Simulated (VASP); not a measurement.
# NaY (P4/mmm) in VASP: notebook

The runs below take NaY through single point, with PBEsol.

Program: VASP 6.6.1. These are calculated values, not measurements. Logs are shortened: lines on timing, memory, paths and dates and some standing lists are left out, and cuts for length are marked.

## 1. The cell of the first run

Symmetry: P4/mmm, No. 123, tetragonal system. Conventional cell: a = 3.282 Å, b = 3.282 Å, c = 5.843 Å, α = 90.00°, β = 90.00°, γ = 90.00°. Na (site symmetry 4/mmm) has 4 Na at 3.28 Å and 8 Y at 3.73 Å within 4.3 Å. Within 4.3 Å of Y (site symmetry 4/mmm) lie 4 Y at 3.28 Å and 8 Na at 3.73 Å.

## 2. Single point, PBEsol

INCAR

```
PREC     = Accurate       # precision mode
ENCUT    = 520            # plane-wave cutoff, eV
EDIFF    = 1E-7           # SCF threshold, eV
ISMEAR   = 1              # smearing method
SIGMA    = 0.1            # smearing width, eV
LREAL    = F              # projectors in reciprocal space
LASPH    = T              # aspherical terms in the spheres
NELM     = 60             # most SCF steps
ALGO     = Normal         # electronic algorithm
ISIF     = 2              # what is computed and relaxed
LWAVE    = F              # write WAVECAR
LCHARG   = T              # write CHGCAR
GGA      = PS             # functional
LELF     = T              # ELF
LVHAR    = T            
NBANDS   = 26             # bands
```

KPOINTS

```
regular mesh
0
Gamma
  4 4 4
```

POSCAR

```
NaY
1.0
    5.8427455672      0.0000000000      0.0000000000
    0.0000000000      4.6419440560      0.0000000000
    0.0000000000      0.0000000000      4.6419440560
Na Y
2 2
Direct
    0.0000000000      0.0000000000      0.0000000000
    0.0000000000      0.5000000000      0.5000000000
    0.5000000000      0.0000000000      0.5000000000
    0.5000000000      0.5000000000      0.0000000000
```

Potentials or basis: VASP PAW PBE potentials, release 64 (Na_pv, Y_sv).

Run with:

```
cat potpaw_PBE.64/Na_pv/POTCAR potpaw_PBE.64/Y_sv/POTCAR > POTCAR
mpirun -np 1 vasp_std > vasp.out
```

OUTCAR:

```text
PREC = Accurate
   ENCUT = 520
   EDIFF = 1E-7
   ISMEAR = 1
   LREAL = F
   LASPH = T
   NELM = 60
   ISIF = 2
   GGA = PS

 ion  position               nearest neighbor table
   1  0.000  0.000  0.000-
   2  0.000  0.500  0.500-
   3  0.500  0.000  0.500-   4 3.28   4 3.28   4 3.28   4 3.28
   4  0.500  0.500  0.000-   3 3.28   3 3.28   3 3.28   3 3.28

  LATTYP: Found a simple tetragonal cell.
 ALAT       =     4.6419440560
 C/A-ratio  =     1.2586850459

  Lattice vectors:

 A1 = (   0.0000000000,   4.6419440560,   0.0000000000)
 A2 = (   0.0000000000,   0.0000000000,   4.6419440560)
 A3 = (   5.8427455672,   0.0000000000,   0.0000000000)

Analysis of symmetry for initial positions (statically):
=====================================================================
 Subroutine PRICEL returns following result:

  LATTYP: Found a simple tetragonal cell.
 ALAT       =     3.2823501199
 C/A-ratio  =     1.7800494627

  Lattice vectors:

 A1 = (   0.0000000000,   2.3209720280,  -2.3209720280)
 A2 = (   0.0000000000,   2.3209720280,   2.3209720280)
 A3 = (   5.8427455672,   0.0000000000,   0.0000000000)

   2 primitive cells build up your supercell.

 Routine SETGRP: Setting up the symmetry group for a
 simple tetragonal supercell.

 Subroutine GETGRP returns: Found 16 space group operations
 (whereof 16 operations were pure point group operations)
 out of a pool of 16 trial point group operations.

The static configuration has the point symmetry D_4h.

Analysis of symmetry for dynamics (positions and initial velocities):
=====================================================================
 Subroutine PRICEL returns following result:

  LATTYP: Found a simple tetragonal cell.
 ALAT       =     3.2823501199
 C/A-ratio  =     1.7800494627

  Lattice vectors:

 A1 = (   0.0000000000,   2.3209720280,  -2.3209720280)
 A2 = (   0.0000000000,   2.3209720280,   2.3209720280)
 A3 = (   5.8427455672,   0.0000000000,   0.0000000000)

   2 primitive cells build up your supercell.

 Routine SETGRP: Setting up the symmetry group for a
 simple tetragonal supercell.

 Subroutine GETGRP returns: Found 16 space group operations
 (whereof 16 operations were pure point group operations)
 out of a pool of 16 trial point group operations.

The dynamic configuration has the point symmetry D_4h.

 Subroutine INISYM returns: Found 16 space group operations
 (whereof 16 operations are pure point group operations),
 and found     2 'primitive' translations

----------------------------------------------------------------------------------------

                                     Primitive cell

  volume of cell :      62.9487

  direct lattice vectors                    reciprocal lattice vectors
     0.000000000  2.320972028 -2.320972028     0.000000000  0.215426982 -0.215426982
     0.000000000  2.320972028  2.320972028     0.000000000  0.215426982  0.215426982
     5.842745567  0.000000000  0.000000000     0.171152413  0.000000000  0.000000000

  length of vectors
     3.282350120  3.282350120  5.842745567     0.304659760  0.304659760  0.171152413

  position of ions in fractional coordinates (direct lattice)
     0.000000000  0.000000000  0.000000000
     0.500000000  0.500000000  0.500000000

  ion indices of the primitive-cell ions
   primitive index   ion index
                 1           1
                 2           3

----------------------------------------------------------------------------------------

 KPOINTS: regular mesh

Automatic generation of k-mesh.
 Grid dimensions read from file:
 generate k-points for:    4    4    4

 Generating k-lattice:

  Cartesian coordinates                     Fractional coordinates (reciprocal lattice)
     0.042788103  0.000000000  0.000000000     0.250000000  0.000000000  0.000000000
     0.000000000  0.053856746  0.000000000     0.000000000  0.250000000  0.000000000
     0.000000000  0.000000000  0.053856746     0.000000000  0.000000000  0.250000000

  Length of vectors
     0.042788103  0.053856746  0.053856746

  Shift w.r.t. Gamma in fractional coordinates (k-lattice)
     0.000000000  0.000000000  0.000000000

 Subroutine IBZKPT returns following result:
 ===========================================

 Found     18 irreducible k-points:

 Following reciprocal coordinates:
            Coordinates               Weight
  0.000000  0.000000  0.000000      1.000000
  0.250000  0.000000  0.000000      2.000000
  0.500000  0.000000  0.000000      1.000000
  0.000000  0.250000  0.000000      4.000000
  0.250000  0.250000  0.000000      8.000000
  0.500000  0.250000  0.000000      4.000000
[... 10 lines left out ...]
  0.250000  0.500000  0.500000      2.000000
  0.500000  0.500000  0.500000      1.000000
   k-points           NKPTS =     18   k-points in BZ     NKDIM =     18   number of bands    NBANDS=     26
   number of dos      NEDOS =    301   number of ions     NIONS =      4
   total plane-waves  NPLWV =  62208
   dimension x,y,z NGX =    48 NGY =   36 NGZ =   36
   dimension x,y,z NGXF=    96 NGYF=   72 NGZF=   72
   ions per type =               2   2
   NGX,Y,Z   is equivalent  to a cutoff of  13.66, 12.89, 12.89 a.u.
   NGXF,Y,Z  is equivalent  to a cutoff of  27.32, 25.79, 25.79 a.u.
 SYSTEM =  unknown system
   PREC   = accura    normal or accurate (medium, high low for compatibility)
   ISTART =      0    job   : 0-new  1-cont  2-samecut
   ICHARG =      2    charge: 1-file 2-atom 10-const
   ISPIN  =      1    spin polarized calculation?
   LNONCOLLINEAR =      F non collinear calculations
   LSORBIT =      F    spin-orbit coupling
   LASPH  =      T    aspherical Exc in radial PAW
   ENCUT  =  520.0 eV  38.22 Ry    6.18 a.u.  10.86  8.63  8.63*2*pi/ulx,y,z
   NELM   =     60;   NELMIN=  2; NELMDL= -5     # of ELM steps
   EDIFF  = 0.1E-06   stopping-criterion for ELM
   LREAL  =      F    real-space projection
   EDIFFG = 0.1E-05   stopping-criterion for IOM
   NSW    =      0    number of steps for IOM
   IBRION =     -1    ionic relax: 0-MD 1-quasi-New 2-CG
   NFREE  =      0    steps in history (QN), initial steepest desc. (CG)
   ISIF   =      2    stress and relaxation
   ISYM   =      2    0-nonsym 1-usesym 2-fastsym
   POTIM  = 0.5000    time-step for ionic-motion
   TEBEG  =    0.0;   TEEND  =   0.0 temperature during run
   PSTRESS=    0.0 pullay stress
   NELECT =      36.0000    total number of electrons
   NUPDOWN=      -1.0000    fix difference up-down
   EMIN   =  10.00;   EMAX   =-10.00  energy-range for DOS
   EFERMI =   0.00;   METHOD = LEGACY
   ISMEAR =     1;   SIGMA  =   0.10  broadening in eV -4-tet -1-fermi 0-gaus
   EFERMI_NEDOS =   21; number of points for ismear=-14 and -15
   IALGO  =     38    algorithm
   IMIX   =      4    mixing-type and parameters
     AMIX     =   0.40;   BMIX     =  1.00
     AMIX_MAG =   1.60;   BMIX_MAG =  1.00
  volume/ion in A,a.u.               =      31.47       212.40
  Fermi-wavevector in a.u.,A,eV,Ry     =   1.078541  2.038147 15.826992  1.163251
  Thomas-Fermi vector in A             =   2.214483
   LORBIT       =      0    0 simple, 1 ext, 2 COOP (PROOUT), +10 PAW based schemes
   GGA     = PS    functional components
   LHFCALC =     F    Hartree Fock is set to
   AEXX    =    0.0000 exact exchange contribution
   IVDW    =     0    specifies the selected vdW correction
   LEPSILON=     F    determine dielectric tensor
   LRPA    =     F    only Hartree local field effects (RPA)
 non-spin polarized calculation
 Methfessel and Paxton  Order N= 1 SIGMA  =   0.10
  energy-cutoff  :      520.00
  volume of cell :      125.90
 maximum number of plane-waves:      3414
 NGX is ok and might be reduce to    48
   NGX = 21   NGY = 17   NGZ = 17

 number of electron      36.0000027 magnetization

 Free energy of the ion-electron system (eV)
  ---------------------------------------------------
  ext. energy  EPLUGINS =         0.00000000
  ---------------------------------------------------
  free energy    TOTEN  =       -14.98983105 eV

  energy without entropy =      -14.98556605  energy(sigma->0) =      -14.98840938

 E-fermi :   1.9270     XC(G=0):  -8.3929

 val. band max:        1.8805332193   @ k =   0.0000   0.2500   0.2500
 cond. band min:       1.9363755126   @ k =   0.0000   0.2500   0.2500
 fundamental gap:      0.0558422932
 Fermi energy:         1.9269713144

 k-point     1 :       0.0000    0.0000    0.0000
  band No.  band energies     occupation
      1     -41.1554      2.00000
      2     -41.0333      2.00000
      3     -22.1086      2.00000
      4     -22.1086      2.00000
      5     -22.0452      2.00000
      6     -22.0452      2.00000
[... 18 lines left out ...]
     25       5.5261      0.00000
     26       5.5261      0.00000

 k-point     2 :       0.2500    0.0000    0.0000
  band No.  band energies     occupation
      1     -41.1554      2.00000
      2     -41.0333      2.00000
      3     -22.1082      2.00000
      4     -22.1082      2.00000
      5     -22.0451      2.00000
      6     -22.0451      2.00000
[... 18 lines left out ...]
     25       5.5319      0.00000
     26       5.5319      0.00000

 k-point     3 :       0.5000    0.0000    0.0000
  band No.  band energies     occupation
      1     -41.1554      2.00000
      2     -41.0333      2.00000
      3     -22.1077      2.00000
      4     -22.1077      2.00000
      5     -22.0450      2.00000
      6     -22.0450      2.00000
[... 18 lines left out ...]
     25       5.7162      0.00000
     26       6.1993      0.00000

 k-point     4 :       0.0000    0.2500    0.0000
  band No.  band energies     occupation
      1     -41.1374      2.00000
      2     -41.0511      2.00000
      3     -22.1001      2.00000
      4     -22.0992      2.00000
      5     -22.0553      2.00000
      6     -22.0544      2.00000
[... 18 lines left out ...]
     25       4.9430      0.00000
     26       6.0118      0.00000
[... 322 lines left out ...]
      1     -41.0934      2.00000
      2     -41.0934      2.00000
      3     -22.1176      2.00000
      4     -22.1176      2.00000
      5     -22.0387      2.00000
      6     -22.0387      2.00000
[... 18 lines left out ...]
     25       5.6728      0.00000
     26       5.6728      0.00000

 k-point    17 :       0.2500    0.5000    0.5000
  band No.  band energies     occupation
      1     -41.0934      2.00000
      2     -41.0934      2.00000
      3     -22.1187      2.00000
      4     -22.1187      2.00000
      5     -22.0387      2.00000
      6     -22.0387      2.00000
[... 18 lines left out ...]
     25       4.7294      0.00000
     26       4.7294      0.00000

 k-point    18 :       0.5000    0.5000    0.5000
  band No.  band energies     occupation
      1     -41.0934      2.00000
      2     -41.0934      2.00000
      3     -22.1198      2.00000
      4     -22.1198      2.00000
      5     -22.0387      2.00000
      6     -22.0387      2.00000
[... 18 lines left out ...]
     25       4.7293      0.00000
     26       4.7293      0.00000

------------------------ aborting loop because EDIFF is reached ----------------------------------------

  FORCE on cell =-STRESS in cart. coord.  units (eV):
  Direction    XX          YY          ZZ          XY          YZ          ZX
  --------------------------------------------------------------------------------------
  -------------------------------------------------------------------------------------
  Total        0.0341535     -0.0658048     -0.0658048     -0.0000000      0.0000000      0.0000000
  in kB        0.4346399     -0.8374354     -0.8374354     -0.0000000      0.0000000      0.0000000
  external PRESSURE =      -0.4134103 kB  Pullay stress =       0.0000000 kB

 VOLUME and BASIS-vectors are now :
 -----------------------------------------------------------------------------
  energy-cutoff  :      520.00
  volume of cell :      125.90
      direct lattice vectors                 reciprocal lattice vectors
     5.842745567  0.000000000  0.000000000     0.171152413  0.000000000  0.000000000
     0.000000000  4.641944056  0.000000000     0.000000000  0.215426982  0.000000000
     0.000000000  0.000000000  4.641944056     0.000000000  0.000000000  0.215426982

 POSITION                                       TOTAL-FORCE (eV/Angst)
 -----------------------------------------------------------------------------------
      0.00000      0.00000      0.00000        -0.000000     -0.000000     -0.000000
      0.00000      2.32097      2.32097        -0.000000      0.000000      0.000000
      2.92137      0.00000      2.32097         0.000000     -0.000000      0.000000
      2.92137      2.32097      0.00000         0.000000     -0.000000     -0.000000
 -----------------------------------------------------------------------------------
    total drift:                                0.000000     -0.000000     -0.000000

  FREE ENERGIE OF THE ION-ELECTRON SYSTEM (eV)
  ---------------------------------------------------
  free  energy   TOTEN  =       -14.9898310504 eV

  energy  without entropy=      -14.9855660528  energy(sigma->0) =      -14.98840938
```

Wall time 84 s (1 thread of Intel Xeon 6975P-C (Granite Rapids), shared host); peak memory 0.26 GiB.

Results:

```
Free energy            : -14.9898 eV
Pressure               : 0.0 GPa
Band gap on the k mesh : zero (bands 18 and 19 overlap by 0.25 eV)
```

Stress tensor (GPa, compression positive):
```
 0.04  0.00  0.00
 0.00 -0.08  0.00
 0.00  0.00 -0.08
```

Caveat: the PAW data sets were made with another functional, which shifts forces and pressure a little.

## 3. Single point, PBEsol

This run uses another cell than the first one, of 31.77 Å³/atom.

INCAR

```
SYSTEM = NaY
PREC = Accurate ; ENCUT = 520
EDIFF = 1E-6 ; ISMEAR = 1
SIGMA = 0.1 ; LREAL = .FALSE.
LASPH = .TRUE. ; NELM = 80
ALGO = Normal ; ISIF = 2
LWAVE = .FALSE. ; LCHARG = .FALSE.
GGA = PS ; NBANDS = 26
```

KPOINTS

```
Automatic mesh
0
G
  4 5 5
  0 0 0
```

POSCAR

```
NaY
1.0
    5.9252764720      0.0000000000      0.0000000000
    0.0000000000      4.6309734455      0.0000000000
    0.0000000000      0.0000000000      4.6309734455
Na Y
2 2
Direct
    0.0000000000      0.0000000000      0.0000000000
    0.0000000000      0.5000000000      0.5000000000
    0.5000000000      0.0000000000      0.5000000000
    0.5000000000      0.5000000000      0.0000000000
```

Potentials or basis: VASP PAW PBE potentials, release 64 (Na_pv, Y_sv).

Run with:

```
cat potpaw_PBE.64/Na_pv/POTCAR potpaw_PBE.64/Y_sv/POTCAR > POTCAR
mpirun -np 1 vasp_std > vasp.out
```

It took 75 s on 1 thread of Intel Xeon 6975P-C (Granite Rapids), shared host; peak memory 0.26 GiB.

It converged, with:

| Item | Value |
| --- | --- |
| Free energy | -14.9717 eV |
| Pressure | 0.0 GPa |
| Band gap on the k mesh | zero (bands 18 and 19 overlap by 0.29 eV) |

Levels at points of the mesh, in eV from the Fermi level:
```csv
k point,band 15,band 16,band 17,band 18,band 19,band 20,band 21,band 22
"(0.00, 0.00, 0.00)",-4.26,-1.48,-1.18,-0.36,0.36,0.65,0.65,1.49
"(0.50, 0.00, 0.00)",-3.52,-2.49,-1.42,-0.35,0.38,0.38,0.49,2.57
```

Caveat: the PAW data sets were made with another functional, which shifts forces and pressure a little.

The gap in the log of VASP goes by the Fermi energy; the results here count the filled bands.